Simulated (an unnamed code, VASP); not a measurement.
# Cross-check of GaN between VASP and the unnamed code

One calculation is typed for both programs; each brings its own data sets. How far apart do they land? Of the first pair: The structure shown is the start of the unnamed-code relaxation below; VASP solves that cell, so the two are compared at the walk's first step.

Program: the unnamed code. Level of theory: plane waves, with VASP 6.6.1 beside it; r2SCAN. Results are calculated unless marked as measured.

### Step 1. The structure

It takes space group P6_3mc (No. 186, hexagonal). Conventional cell: a = 3.175 Å, b = 3.175 Å, c = 5.291 Å, α = 90.00°, β = 90.00°, γ = 120.00°. Ga has 4 N at 1.95 to 1.99 Å nearest. Nearest to N lie 4 Ga at 1.95 to 1.99 Å. Farther neighbours and most contacts between anions are not listed.

Coordinates:

```cif
data_structure
_symmetry_space_group_name_H-M 'P6_3mc'
_symmetry_Int_Tables_number 186
_cell_length_a 3.1750
_cell_length_b 3.1750
_cell_length_c 5.2913
_cell_angle_alpha 90.000
_cell_angle_beta 90.000
_cell_angle_gamma 120.000
_cell_volume 46.19
loop_
_atom_site_label
_atom_site_type_symbol
_atom_site_symmetry_multiplicity
_atom_site_Wyckoff_symbol
_atom_site_fract_x
_atom_site_fract_y
_atom_site_fract_z
_atom_site_occupancy
Ga1 Ga 2 b 0.33333 0.66667 0.00000 1
N1 N 2 b 0.33333 0.66667 0.37700 1
```

### Step 2. The unnamed code: relaxation, r2SCAN

The unnamed code runs on its default PAW (the set named soft_2) files.

The two programs are compared at the cell with which this relaxation starts, whose forces are those of its first step.

The input, input.yaml:

```yaml
crystal:
  lattice:
    - [3.175, 0.0, 0.0]
    - [-1.5875, 2.749630657, 0.0]
    - [0.0, 0.0, 5.2912608696]
  atoms:
    - { symbol: Ga, position: [0.3333333333, 0.6666666667, 0.0] }
    - { symbol: "N", position: [0.3333333333, 0.6666666667, 0.377] }
    - { symbol: Ga, position: [0.6666666667, 0.3333333333, 0.5] }
    - { symbol: "N", position: [0.6666666667, 0.3333333333, 0.877] }
kpoints:
  mp_grid: { grid: [8, 8, 4] }
scf:
  occupations: { method: fixed }
  max_iter: 120
hamiltonian:
  xc: r2scan
output: {}
relax:
  f_tol: 0.01
  max_steps: 40
  cell: { fix: [a, b, angles] }
```

Command:

```bash
$ dft run input.yaml --threads 4 --pin off --max-ram 16384MiB --backend cpu --events-out ev --progress --plain --runs-dir out
```

Numbers of over 12 decimals in the logs are rounded to 6 here.

Output:

```text
Engine: dft, aarch64-unknown-linux-gnu
Pseudopotentials: kind: paw
Pseudopotential: Ga, paw, valence charge 13, recommended cutoff 500 eV (meta_gga), Ga.paw
Pseudopotential: N, paw, valence charge 5, recommended cutoff 500 eV (meta_gga), N.paw
Functional definition: r2SCAN
  parameter k0 = 0.174
  parameter k1 = 0.065
  parameter a1 = 4.9479
  exchange = r2scan_x(k0 = k0, k1 = k1, a1 = a1)
  correlation = r2scan_c
Crystal: 4 atoms, lattice volume = 46.193 Å³
Basis set: ecut = 500 eV, 1141 PW (Γ), exchange–correlation on 96×96×160 points (64 copies of the dense FFT grid, shifted against one another)
Bands: 22, of which v1, the nominal top of the filled ones, is band 18 counted from 1 (17 counted from 0)
Symmetry: 12 space group operations
Space group: P63mc (ITA 186), of the structure as read, at distance tolerance 3.6e-5 Å
k-points: 30 of 256 (time reversal used)
Non-local potential: Ga, projectors of the file, l = 0: 2, l = 1: 2, l = 2: 3, l = 3: 1
Non-local potential: N, projectors of the file, l = 0: 2, l = 1: 2, l = 2: 1
PAW form: soft (Blöchl's): semilocal exchange-correlation on the pseudo side does not see the compensation charge
PAW frozen core: Ga, regenerated for the run's functional (the file was generated under x = pbe(κ = 0.804, μ = 0.219515), c = pbe(β = 0.066725))
PAW frozen core: N, regenerated for the run's functional (the file was generated under x = pbe(κ = 0.804, μ = 0.219515), c = pbe(β = 0.066725))
PAW one-centre angular grid: Ga, 590 points (default); XC on 160 Gauss nodes
PAW one-centre angular grid: N, 302 points (default); XC on 160 Gauss nodes
Initial density: superposition of atomic densities (neutral atoms: chi_scale 0, normalization atom), corrected by the library's trained network
Initial wavefunctions: pseudopotential atomic-orbital guess
Functional: x = r2scan, c = r2scan; τ floored in thin density (d = 2e-4 eV/Å³)
SCF iter   1: F=—  HF=-8352.687969 eV  |F-HF|=—  |Δ(HF+E_count)|=         —  Δρ=1.25e-2  dr2=2.69e-2  dr2_τ=1.83e-1  ethr=1.77e-3  ⟨swp⟩=4.3  Hψ=2377  notcnv=0  defer=30
preconditioner: auto → Resta (q_TF=auto, 2.617 Å⁻¹)  ε∞=4.5  [insulator: Δε(μ)=2.137 eV  Ē_g=17.535 eV  n_scr=22 (ndim 8)  ℏωp=32.8 eV  f_vac=0.008  ε∞_Penn≈4.5]
SCF iter   2: F=—  HF=-8352.748388 eV  |F-HF|=—  |Δ(HF+E_count)|=   6.04e-2  Δρ=5.81e-3  dr2=9.45e-3  dr2_τ=3.07e-4  ethr=7.47e-5  ⟨swp⟩=2.8  Hψ=1542  notcnv=0  defer=58
SCF iter   3: F=—  HF=-8352.747873 eV  |F-HF|=—  |Δ(HF+E_count)|=   5.15e-4  Δρ=3.66e-3  dr2=2.64e-3  dr2_τ=8.81e-5  ethr=2.62e-5  ⟨swp⟩=3.0  Hψ=1205  notcnv=0  defer=60
SCF iter   4: F=—  HF=-8352.747886 eV  |F-HF|=—  |Δ(HF+E_count)|=   1.36e-5  Δρ=2.94e-4  dr2=2.18e-5  dr2_τ=8.41e-6  ethr=7.34e-6  ⟨swp⟩=3.0  Hψ=1212  notcnv=0  defer=60
SCF iter   5: F=—  HF=-8352.747914 eV  |F-HF|=—  |Δ(HF+E_count)|=   2.81e-5  Δρ=1.33e-4  dr2=4.34e-6  dr2_τ=4.57e-7  ethr=6.05e-8  ⟨swp⟩=2.1  Hψ=1140  notcnv=0  defer=2
SCF iter   6: F=—  HF=-8352.747919 eV  |F-HF|=—  |Δ(HF+E_count)|=   4.69e-6  Δρ=3.77e-5  dr2=6.89e-7  dr2_τ=3.24e-8  ethr=1.21e-8  ⟨swp⟩=2.7  Hψ=1200  notcnv=0  defer=7
SCF iter   7: F=—  HF=-8352.747919 eV  |F-HF|=—  |Δ(HF+E_count)|=   1.42e-8  Δρ=1.81e-5  dr2=1.49e-7  dr2_τ=9.32e-9  ethr=1.91e-9  ⟨swp⟩=2.1  Hψ=1189  notcnv=0  defer=5
SCF iter   8: F=-8352.747919 eV  HF=-8352.747919 eV  |F-HF|=1.74e-8  |Δ(HF+E_count)|=   2.35e-8  Δρ=8.16e-6  dr2=3.05e-8  dr2_τ=5.23e-10  ethr=2.78e-10  ⟨swp⟩=4.0  Hψ=2028  notcnv=0
SCF 1 converged in 8 iterations: F = -8352.747919 eV  dr2 = 3.05e-8
  greatest PAW one-centre occupation: 0.995 electrons in one spin orbital (limit 2), on the Ga atom at site 0 (counted from 0), in its partial waves of l = 2
relax step   1: F+E_penalty+E_count = -8352.74791909 eV  Δ(F+E_penalty+E_count) = +0.000e0 eV  max|allowed force component| = 1.968e-1 eV/Å  Δτ_max = 0.0000 Å  P = -2.764 GPa  Ω = 46.193 Å³  fix = [a, b, alpha, beta, gamma]  reactions: a +0.104, b +0.104 GPa  (8 SCF iters, dr2 threshold 1.00e-7 eV, accepted)
[...]
relax step   3: F+E_penalty+E_count = -8352.77300793 eV  Δ(F+E_penalty+E_count) = -3.150e-3 eV  max|allowed force component| = 8.762e-2 eV/Å  Δτ_max = 0.0020 Å  P = +0.986 GPa  Ω = 45.264 Å³  energy of the carried Pulay correction = +5.699e-4 eV  fix = [a, b, alpha, beta, gamma]  reactions: a +1.537, b +1.537 GPa  (6 SCF iters, dr2 threshold 4.00e-7 eV, accepted)
[...]
relax step   4: F+E_penalty+E_count = -8352.77368173 eV  Δ(F+E_penalty+E_count) = -6.738e-4 eV  max|allowed force component| = 1.406e-4 eV/Å  Δτ_max = 0.0040 Å  P = +0.816 GPa  Ω = 45.298 Å³  energy of the carried Pulay correction = +5.490e-4 eV  fix = [a, b, alpha, beta, gamma]  reactions: a +1.181, b +1.181 GPa  (5 SCF iters, dr2 threshold 4.00e-7 eV, accepted)
[...]
relax step   5: F+E_penalty+E_count = -8352.77367873 eV  Δ(F+E_penalty+E_count) = +2.996e-6 eV  max|allowed force component| = 5.450e-5 eV/Å  Δτ_max = 0.0001 Å  P = +0.775 GPa  Ω = 45.307 Å³  energy of the carried Pulay correction = +5.433e-4 eV  fix = [a, b, alpha, beta, gamma]  reactions: a +1.161, b +1.161 GPa  (4 SCF iters, dr2 threshold 1.77e-8 eV, accepted)
[...]
relax step   6: F+E_penalty+E_count = -8352.77316754 eV  Δ(F+E_penalty+E_count) = +5.112e-4 eV  max|allowed force component| = 3.947e-6 eV/Å  Δτ_max = 0.0000 Å  P = +0.771 GPa  Ω = 45.307 Å³  fix = [a, b, alpha, beta, gamma]  reactions: a +1.159, b +1.159 GPa  stress off target by 6.42e-3 GPa on what of the cell is left free  SCF on the basis re-selected at this cell (its energy is not comparable with the rows above)  (6 SCF iters)
basis re-selected at this cell: Δ(F+E_penalty+E_count) = +5.112e-4 eV, ΔP = -0.005 GPa vs the last step (what re-selecting the basis moved, of the pressure what is left beyond the Pulay correction that the steps carried, after the strain that the cell walked since its last selection, with what the two solves' SCF thresholds leave and, on support functions, any second-order correction that the steps lacked; it is no m [...]
SCF converged after 6 iterations
Free energy (F): -8352.773168 eV
Harris-Foulkes:  -8352.773168 eV  (|F-HF|=7.28e-12)
Internal energy: -8352.773168 eV  (E = F + TS)
E sigma→0 (E₀):  -8352.773168 eV
Fermi energy:    9.554011 eV
--- Per-component energies (eV) ---
  E_band       = -27.748220
  E_kinetic    = 494.701694
  E_local      = -3897.707193  (includes V_loc(G=0)·N_el)
  E_nonlocal   = 952.992986
  E_hartree    = 1799.423146
  E_xc         = -243.676697
  E_vxc        = -287.441933  (∫ρ·V_xc dr)
  E_paw        = -4274.737915  (= ΣΔE_a)
  E_vpaw       = -904.828224  (= ΣTr[D̂ρ^β])
  E_aug_tail   = -0.000043  (compensation charges beyond the density's cutoff)
  E_vtau       = 15.688024  (kinetic-family band-sum trace: ∫τ·v_τ [+ j·A + Jᵃ·Aᵃ] dr)
  E_ewald      = -3182.403877
  E_core_change = -1.365269  (= ΣΔE_core)
  E_smearing   = -0.000000  (= −TS)
  E_closure    = 0.000000  (closes the sum)
  Σ components = -8352.773168   (vs F -8352.773168, Δ=0.00e0)
--- Forces (eV/Å), atoms counted from 1 ---
  atom   1  Ga     0.00000000     0.00000000    -0.00000086
  atom   2  N      0.00000000     0.00000000     0.00000703
  atom   3  Ga     0.00000000     0.00000000    -0.00000086
  atom   4  N      0.00000000    -0.00000000     0.00000703
  max |Σ_I F_I| component: 1.23e-5 eV/Å
--- Stress (GPa, compression-positive) ---
        1.159315      -0.000000       0.000000
        0.000000       1.159315       0.000000
        0.000000       0.000000      -0.006418
  P = ⅓ Tr σ = 0.7707 GPa (7.707 kbar)
--- Relaxed structure (5 steps of the walk, 5 accepted, 1 SCFs on fresh bases) ---
  F+E_penalty+E_count = -8352.77316754 eV   max|allowed force component| = 3.947e-6 eV/Å   (the final SCF, on the basis selected at the relaxed cell)
  cell:  # Å, volume = 45.3072 Å³
    - [3.175000, 0, 0.0]
    - [-1.587500, 2.749631, 0.0]
    - [0.0, 0.0, 5.189784]
  atoms:
    - { symbol: Ga, position: [0.333333, 0.666667, 0.000423175] }
    - { symbol: N, position: [0.333333, 0.666667, 0.376577] }
    - { symbol: Ga, position: [0.666667, 0.333333, 0.500423] }
    - { symbol: N, position: [0.666667, 0.333333, 0.876577] }
```

Run time: 11 s. Hardware: 4 threads of Arm Neoverse V1, shared host; peak memory 0.47 GiB.

### Step 3. VASP: single point, r2SCAN, start cell, pair 1

The same cell, functional and mesh now go to VASP, with its own data sets.

Lines of VASP's logs that name or quote its potential files are left out.

The input, INCAR:

```
SYSTEM = GaN
PREC = Accurate
ENCUT = 580
EDIFF = 1E-06
NELM = 120
ISMEAR = 0
SIGMA = 0.01
LREAL = .FALSE.
ALGO = Normal
METAGGA = R2SCAN
LASPH = .TRUE.
NBANDS = 24
LORBIT = 11
LWAVE = .FALSE.
LCHARG = .FALSE.
ISIF = 2
GGA_COMPAT = .FALSE.
EFERMI = MIDGAP
LMIXTAU = .TRUE.
KPAR = 2
```

The input, POSCAR:

```
GaN
1.0
    3.1750000000      0.0000000000      0.0000000000
   -1.5875000000      2.7496310000      0.0000000000
    0.0000000000      0.0000000000      5.2912610000
Ga N
2 2
Direct
    0.3333332727      0.6666665454      0.0000000000
    0.6666667273      0.3333334546      0.4999999055
    0.3333332727      0.6666665454      0.3769999250
    0.6666667273      0.3333334546      0.8770000195
```

The input, KPOINTS:

```
Automatic mesh
0
Gamma
8 8 4
0 0 0
```

The projector-augmented-wave data sets are Ga_d and N (PBE family, release 64).

Command:

```bash
$ mpirun -np 2 vasp_std
```

Output:

```text
[banner, memory and clock lines left out]
running    2 mpi-ranks, on    1 nodes
 distrk:  each k-point on    1 cores,    2 groups
 distr:  one band on    1 cores,    1 groups

 POSCAR found type information on POSCAR GaN
 POSCAR found :  2 types and       4 ions
|                                                                             |
|               ----> ADVICE to this user running VASP <----                  |
|                                                                             |
|     You enforced a specific xc type in the INCAR file but a different       |
|     [... a line on the potential file left out ...]
|     I HOPE YOU KNOW WHAT YOU ARE DOING!                                     |
|                                                                             |

 LDA part: xc-table for (None), standard interpolation
 POSCAR, INCAR and KPOINTS ok, starting setup
 FFT: planning ... GRIDC
 FFT: planning ... GRID_SOFT
 FFT: planning ... GRID
 WAVECAR not read
 entering main loop
       N       E                     dE             d eps       ncg     rms          rms(c)
DAV:   1     0.268833948209E+03    0.26883E+03   -0.19762E+04  1512   0.304E+03
DAV:   2    -0.166431210435E+02   -0.28548E+03   -0.27333E+03  1592   0.561E+02
DAV:   3    -0.524217346799E+02   -0.35779E+02   -0.35472E+02  1704   0.156E+02
DAV:   4    -0.536001937847E+02   -0.11785E+01   -0.11761E+01  1904   0.318E+01
DAV:   5    -0.536176210659E+02   -0.17427E-01   -0.17422E-01  1664   0.331E+00    0.101E+01
DAV:   6    -0.450116885395E+02    0.86059E+01   -0.10191E+01  2456   0.539E+01    0.331E+00
DAV:   7    -0.432221178790E+02    0.17896E+01   -0.16076E+00  1512   0.105E+01    0.232E+00
DAV:   8    -0.460885999372E+02   -0.28665E+01   -0.17569E+00  2000   0.147E+01    0.217E+00
DAV:   9    -0.446713878711E+02    0.14172E+01   -0.62569E-01  1616   0.834E+00    0.612E-01
DAV:  10    -0.437852755781E+02    0.88611E+00   -0.26372E-01  1832   0.529E+00    0.185E-01
DAV:  11    -0.437970439932E+02   -0.11768E-01   -0.23399E-02  1608   0.140E+00    0.291E-01
DAV:  12    -0.437927254535E+02    0.43185E-02   -0.10635E-03  2400   0.452E-01    0.250E-01
DAV:  13    -0.437951899226E+02   -0.24645E-02   -0.53323E-03  2448   0.981E-01    0.190E-01
DAV:  14    -0.437964498329E+02   -0.12599E-02   -0.90801E-03  2048   0.134E+00    0.601E-01
DAV:  15    -0.437992271725E+02   -0.27773E-02   -0.34977E-03  1944   0.105E+00    0.314E-01
DAV:  16    -0.438001842338E+02   -0.95706E-03   -0.16069E-03  2208   0.436E-01    0.139E-01
DAV:  17    -0.438002576875E+02   -0.73454E-04   -0.37307E-04  2280   0.201E-01    0.319E-02
DAV:  18    -0.438002562764E+02    0.14111E-05   -0.79713E-05  2544   0.129E-01    0.742E-03
DAV:  19    -0.438002648030E+02   -0.85267E-05   -0.21933E-05  2032   0.497E-02    0.178E-02
DAV:  20    -0.438002655409E+02   -0.73787E-06   -0.12969E-05  1712   0.518E-02    0.103E-02
DAV:  21    -0.438002656092E+02   -0.68254E-07   -0.15762E-06  1040   0.113E-02
   1 F= -.43800266E+02 E0= -.43800266E+02  d E =0.000000E+00
```

(Continued in part 2 of 2.)

[Lines on the potential files, build, host, timing and source positions are cut from VASP's logs without a mark.]

[Logs are printed without paths, hosts, clocks, repeated set-up lines and the standing remarks that a program may print on its own settings, such as how far it seeks lower states.]

[Hosts, paths, dates, database ids (printed as entryN), source tags and the programs' standing remarks are cut or masked in the printed files.]

[VASP runs that did not converge can be left out without a line of their own.]
